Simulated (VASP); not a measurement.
VASP input:

File POSCAR:
```
HgSe
1
    0.0000000000     3.0400000000     3.0400000000
    3.0400000000     0.0000000000     3.0400000000
    3.0400000000     3.0400000000     0.0000000000
Hg Se
1 1
Direct
  0.0000000000   0.0000000000   0.0000000000
  0.2500000000   0.2500000000   0.2500000000
```

### INCAR
```
SYSTEM = HgSe
PREC = Accurate
ENCUT = 400
EDIFF = 1E-6
NELM = 100
ALGO = Normal
LREAL = .FALSE.
LASPH = .TRUE.
ISMEAR = 0
SIGMA = 0.05
LMAXMIX = 6
LWAVE = .FALSE.
LCHARG = .FALSE.
ISIF = 2
METAGGA = R2SCAN
LEPSILON = .TRUE.
```

File KPOINTS:
```
Automatic mesh
0
Gamma
6 6 6
0 0 0
```

POTCAR, in this order: Hg Se (PBE.64 set). Program: vasp_std.

What VASP printed:

standard output:
```
 POSCAR found type information on POSCAR HgSe
 POSCAR found :  2 types and       2 ions
 Reading from existing POTCAR
 Reading from existing POTCAR

 -----------------------------------------------------------------------------
|                                                                             |
|               ----> ADVICE to this user running VASP <----                  |
|                                                                             |
|     You enforced a specific xc type in the INCAR file but a different       |
|     type was found in the POTCAR file.                                      |
|     I HOPE YOU KNOW WHAT YOU ARE DOING!                                     |
|                                                                             |
 -----------------------------------------------------------------------------

 LDA part: xc-table for (None), standard interpolation
 POSCAR, INCAR and KPOINTS ok, starting setup
 WAVECAR not read
 entering main loop
       N       E                     dE             d eps       ncg     rms          rms(c)
DAV:   1     0.343738785443E+02    0.34374E+02   -0.77876E+03   424   0.102E+03
DAV:   2    -0.654546369744E+02   -0.99829E+02   -0.95505E+02   461   0.259E+02
DAV:   3    -0.695015298003E+02   -0.40469E+01   -0.40319E+01   486   0.542E+01
DAV:   4    -0.695204590195E+02   -0.18929E-01   -0.18927E-01   451   0.384E+00
DAV:   5    -0.695205570833E+02   -0.98064E-04   -0.98063E-04   486   0.259E-01    0.826E+00
DAV:   6    -0.641105312537E+02    0.54100E+01   -0.32384E+00   421   0.282E+01    0.960E+00
DAV:   7    -0.641052529905E+02    0.52783E-02   -0.21773E-01   436   0.523E+00    0.603E+00
DAV:   8    -0.641101959773E+02   -0.49430E-02   -0.59967E-02   456   0.320E+00    0.909E-01
DAV:   9    -0.641113106651E+02   -0.11147E-02   -0.48381E-03   486   0.792E-01    0.238E-01
DAV:  10    -0.641111603056E+02    0.15036E-03   -0.11688E-03   421   0.418E-01    0.679E-02
DAV:  11    -0.641111612460E+02   -0.94035E-06   -0.16895E-04   431   0.114E-01    0.274E-02
DAV:  12    -0.641111638792E+02   -0.26332E-05   -0.13240E-05   461   0.435E-02    0.903E-03
DAV:  13    -0.641111641331E+02   -0.25392E-06   -0.22228E-06   332   0.177E-02
   1 F= -.64111164E+02 E0= -.64110986E+02  d E =-.357089E-03

 -----------------------------------------------------------------------------
|                                                                             |
|     EEEEEEE  RRRRRR   RRRRRR   OOOOOOO  RRRRRR      ###     ###     ###     |
|     E        R     R  R     R  O     O  R     R     ###     ###     ###     |
|     E        R     R  R     R  O     O  R     R     ###     ###     ###     |
|     EEEEE    RRRRRR   RRRRRR   O     O  RRRRRR       #       #       #      |
|     E        R   R    R   R    O     O  R   R                               |
|     E        R    R   R    R   O     O  R    R      ###     ###     ###     |
|     EEEEEEE  R     R  R     R  OOOOOOO  R     R     ###     ###     ###     |
|                                                                             |
|     You have switched on METAGGA and linear-response routines. This         |
|     combination is currently not supported. If you have selected            |
|     LEPSILON=.TRUE., you can try using LCALCEPS=.TRUE. instead. In all      |
|     other cases, VASP will stop. SOOO sorry...                              |
|                                                                             |
|       ---->  I REFUSE TO CONTINUE WITH THIS SICK JOB ... BYE!!! <----       |
|                                                                             |
 -----------------------------------------------------------------------------
```

From input and log, find the fault in this run and mend it.

The cause: LEPSILON was set with a meta-GGA. VASP stops with an error: You have switched on METAGGA and linear-response routines. This combination is currently not supported. If you have selected LEPSILON=.TRUE., you can try using LCALCEPS=.TRUE. instead. In all other cases, VASP will stop. SOOO sorry... ----> I REFUSE TO CONTINUE WITH THIS SICK JOB ... BYE!!! <---- To mend it, use a GGA with LEPSILON, or finite fields (LCALCEPS) with the meta-GGA. The plain static run on this cell (PBE GGA, plane waves, VASP's PBE PAW potentials (set 64)) converges, and its OSZICAR ends with
```
   1 F= -.40032164E+01 E0= -.40030378E+01  d E =-.357089E-03
```

The compound is HgSe in the zinc blende structure. The cell was not relaxed at this level.
